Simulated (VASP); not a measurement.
These are PBEsol GGA, VASP's PBE PAW potentials (set 64) (plane waves; VASP) values and carry that method's errors.

The input files of a VASP run:

### KPOINTS
```
k-points along high-symmetry lines
15
Line-mode
Reciprocal
  0.000000   0.000000   0.000000 ! GAMMA
  0.000000   0.500000   0.000000 ! X

  0.000000   0.500000   0.000000 ! X
  0.500000   0.500000   0.000000 ! M

  0.500000   0.500000   0.000000 ! M
  0.000000   0.000000   0.000000 ! GAMMA

  0.000000   0.000000   0.000000 ! GAMMA
  0.500000   0.500000   0.500000 ! R

  0.500000   0.500000   0.500000 ! R
  0.000000   0.500000   0.000000 ! X

  0.500000   0.500000   0.500000 ! R
  0.500000   0.500000   0.000000 ! M
```

**INCAR**
```
ALGO  =  Normal
EDIFF  =  1E-7
ENCUT  =  400
GGA  =  PS
ICHARG  =  11
ISMEAR  =  0
LASPH  =  .TRUE.
LCHARG  =  .FALSE.
LMAXMIX  =  6
LORBIT  =  11
LREAL  =  .FALSE.
LWAVE  =  .FALSE.
NELM  =  100
PREC  =  Accurate
SIGMA  =  0.05
SYSTEM  =  TaSb
```

POSCAR:
```
TaSb
1
    3.3774109803     0.0000000000    -0.0000000000
   -0.0000000000     3.3774109803     0.0000000000
    0.0000000000     0.0000000000     3.3774109803
Ta Sb
1 1
Direct
  0.0000000000   0.0000000000   0.0000000000
  0.5000000000   0.5000000000   0.5000000000
```

POTCAR, in this order: Ta_pv Sb (PBE.64 set). Program: vasp_std. Read from the step before: CHGCAR.

Output of the run:

### OSZICAR
```
       N       E                     dE             d eps       ncg     rms          rms(c)
DAV:   1     0.761689804629E+02    0.76169E+02   -0.71211E+03  2192   0.999E+02
DAV:   2    -0.134017862525E+02   -0.89571E+02   -0.85455E+02  2584   0.253E+02
DAV:   3    -0.162704245355E+02   -0.28686E+01   -0.27259E+01  2684   0.425E+01
DAV:   4    -0.163274970399E+02   -0.57073E-01   -0.56796E-01  2620   0.599E+00
DAV:   5    -0.163285983522E+02   -0.11013E-02   -0.11011E-02  2640   0.825E-01
DAV:   6    -0.163286375512E+02   -0.39199E-04   -0.39195E-04  2628   0.141E-01
DAV:   7    -0.163286389864E+02   -0.14353E-05   -0.14338E-05  2760   0.273E-02
DAV:   8    -0.163286390426E+02   -0.56178E-07   -0.56746E-07  2436   0.548E-03
   1 F= -.16328639E+02 E0= -.16327307E+02  d E =-.266377E-02
```

OUTCAR:
```
 val. band max:        9.5749598365   @ k =   0.0000   0.0714   0.0000

 cond. band min:       9.6051535745   @ k =   0.3929   0.3929   0.0000



 k-point     1 :       0.0000    0.0000    0.0000
  band No.  band energies     occupation
      1     -25.3743      2.00000
      2     -25.3743      2.00000
      3     -25.3743      2.00000
      4      -3.8295      2.00000
      5       6.7651      2.00000
      6       6.7651      2.00000
      7       9.9215      0.00000
      8       9.9215      0.00000
      9       9.9215      0.00000
     10      11.0878      0.00000
     11      11.0878      0.00000
     12      11.0878      0.00000

 k-point     2 :       0.0000    0.0357    0.0000
  band No.  band energies     occupation
      1     -25.3766      2.00000
      2     -25.3741      2.00000
      3     -25.3741      2.00000
      4      -3.8099      2.00000
      5       6.7304      2.00000
      6       6.7723      2.00000
      7       9.8152      0.00000
      8       9.8152      0.00000
      9       9.8486      0.00000
     10      11.0890      0.00000
     11      11.2084      0.00000
     12      11.2084      0.00000

 k-point     3 :       0.0000    0.0714    0.0000
  band No.  band energies     occupation
      1     -25.3832      2.00000
      2     -25.3734      2.00000
      3     -25.3734      2.00000
      4      -3.7510      2.00000
      5       6.6146      2.00000
      6       6.7938      2.00000
      7       9.5750      1.56424
      8       9.5750      1.56424
      9       9.6833      0.02227
     10      11.0928      0.00000
     11      11.4916      0.00000
     12      11.4916      0.00000

 k-point     4 :       0.0000    0.1071    0.0000
  band No.  band energies     occupation
      1     -25.3939      2.00000
      2     -25.3722      2.00000
      3     -25.3722      2.00000
      4      -3.6536      2.00000
      5       6.3919      2.00000
      6       6.8288      2.00000
      7       9.2920      2.00000
...
```

The density is held fixed in this step, so its total energy and stress have no physical meaning. The bands are those of a metal: band 7 is empty at Γ and filled further along the path, so the "val. band max" and "cond. band min" lines are only the levels nearest the Fermi level on these k-points and don't mark a gap. Unless said otherwise, spin-orbit coupling is left out, though it shifts the bands of the heavy elements here.

The structure was generated: TaSb was put into the CsCl type type (Pm-3m), which need not be its known phase. It was relaxed first, which changed the volume by -41 %.
